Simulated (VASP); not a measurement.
All values below come from PBEsol GGA, VASP's PBE PAW potentials (set 64) (plane waves; VASP).

Input for VASP

INCAR:
```
SYSTEM = SnO
PREC = Accurate
ENCUT = 520
EDIFF = 1E-7
NELM = 100
ALGO = Normal
LREAL = .FALSE.
LASPH = .TRUE.
ISMEAR = 0
SIGMA = 0.05
GGA = PS
LMAXMIX = 4
LWAVE = .FALSE.
LCHARG = .FALSE.
LORBIT = 11
ICHARG = 11
```

KPOINTS:
```
k-points along high-symmetry lines
10
Line-mode
Reciprocal
  0.000000   0.000000   0.000000 ! GAMMA
  0.000000   0.500000   0.000000 ! X

  0.000000   0.500000   0.000000 ! X
  0.500000   0.500000   0.000000 ! M

  0.500000   0.500000   0.000000 ! M
  0.000000   0.000000   0.000000 ! GAMMA

  0.000000   0.000000   0.000000 ! GAMMA
  0.000000   0.000000   0.500000 ! Z

  0.000000   0.000000   0.500000 ! Z
  0.000000   0.500000   0.500000 ! R

  0.000000   0.500000   0.500000 ! R
  0.500000   0.500000   0.500000 ! A

  0.500000   0.500000   0.500000 ! A
  0.000000   0.000000   0.500000 ! Z

  0.000000   0.500000   0.000000 ! X
  0.000000   0.500000   0.500000 ! R

  0.500000   0.500000   0.000000 ! M
  0.500000   0.500000   0.500000 ! A
```

**POSCAR**
```
SnO
3.8066780
  1.0000000981   0.0000000000   0.0000000000
  0.0000000000   1.0000000981   0.0000000000
  0.0000000000   0.0000000000   1.2412319464
Sn O
2 2
Cart
  0.5000000490   0.0000000000   0.9375617083
  0.0000000000   0.5000000490   0.3036702381
  0.5000000490   0.5000000490   1.2412319464
  0.0000000000   1.0000000981   0.0000000000
```

POTCAR, in this order: Sn_d O (PBE.64 set). Program: vasp_std. Read from the step before: CHGCAR.

The resulting files:

File OSZICAR:
```
       N       E                     dE             d eps       ncg     rms          rms(c)
DAV:   1     0.382055694599E+03    0.38206E+03   -0.20770E+04  4408   0.259E+03
DAV:   2     0.285026562113E+02   -0.35355E+03   -0.34761E+03  4576   0.582E+02
DAV:   3    -0.217304374574E+02   -0.50233E+02   -0.49514E+02  5304   0.187E+02
DAV:   4    -0.236769292735E+02   -0.19465E+01   -0.19413E+01  4792   0.401E+01
DAV:   5    -0.237306047461E+02   -0.53675E-01   -0.53665E-01  5704   0.680E+00
DAV:   6    -0.237324517937E+02   -0.18470E-02   -0.18470E-02  5632   0.107E+00
DAV:   7    -0.237325251044E+02   -0.73311E-04   -0.73310E-04  6192   0.172E-01
DAV:   8    -0.237325262921E+02   -0.11877E-05   -0.11884E-05  5608   0.198E-02
DAV:   9    -0.237325263511E+02   -0.58905E-07   -0.58798E-07  4016   0.308E-03
   1 F= -.23732526E+02 E0= -.23731526E+02  d E =-.200151E-02
```

File OUTCAR:
```
 val. band max:        7.1849245817   @ k =   0.0000   0.0000   0.1111

 cond. band min:       7.2424662480   @ k =   0.0000   0.0000   0.0556



 k-point     1 :       0.0000    0.0000    0.0000
  band No.  band energies     occupation
      1     -14.6542      2.00000
      2     -14.2197      2.00000
      3     -14.2197      2.00000
      4     -14.2080      2.00000
      5     -14.1690      2.00000
      6     -14.1655      2.00000
      7     -14.1052      2.00000
      8     -14.1050      2.00000
      9     -14.0816      2.00000
     10     -14.0816      2.00000
     11     -12.9078      2.00000
     12     -10.1899      2.00000
     13      -0.3637      2.00000
     14       0.3748      2.00000
     15       0.9454      2.00000
     16       0.9454      2.00000
     17       3.7885      2.00000
     18       4.1014      2.00000
     19       4.1014      2.00000
     20       7.2594      0.16489
     21       9.4196      0.00000
     22      11.7683      0.00000
     23      11.7683      0.00000
     24      11.8768      0.00000

 k-point     2 :       0.0000    0.0556    0.0000
  band No.  band energies     occupation
      1     -14.6524      2.00000
      2     -14.2191      2.00000
      3     -14.2187      2.00000
      4     -14.2072      2.00000
      5     -14.1691      2.00000
      6     -14.1642      2.00000
      7     -14.1177      2.00000
      8     -14.1061      2.00000
      9     -14.0825      2.00000
     10     -14.0818      2.00000
     11     -12.8787      2.00000
     12     -10.2056      2.00000
     13      -0.3823      2.00000
     14       0.3838      2.00000
     15       0.9646      2.00000
     16       0.9661      2.00000
     17       3.7389      2.00000
     18       4.0670      2.00000
     19       4.0728      2.00000
     20       7.2672      0.10735
     21       9.5173      0.00000
     22      11.3620      0.00000
     23      11.7884      0.00000
     24      12.0629      0.00000

...
```

The density is held fixed in this step, so its total energy and stress have no physical meaning. Without a dispersion term in the relaxation, distances and binding between the weakly bound layers, chains or molecules are unreliable, and so is what depends on them. Unless said otherwise, spin-orbit coupling is left out, though it shifts the bands of the heavy elements here.

The compound is SnO in the litharge structure. It was relaxed first. At this level it comes out as a metal: band 20 is partly filled at Γ, so the band edges printed in OUTCAR don't enclose a gap. Real SnO is a semiconductor with a small indirect gap.
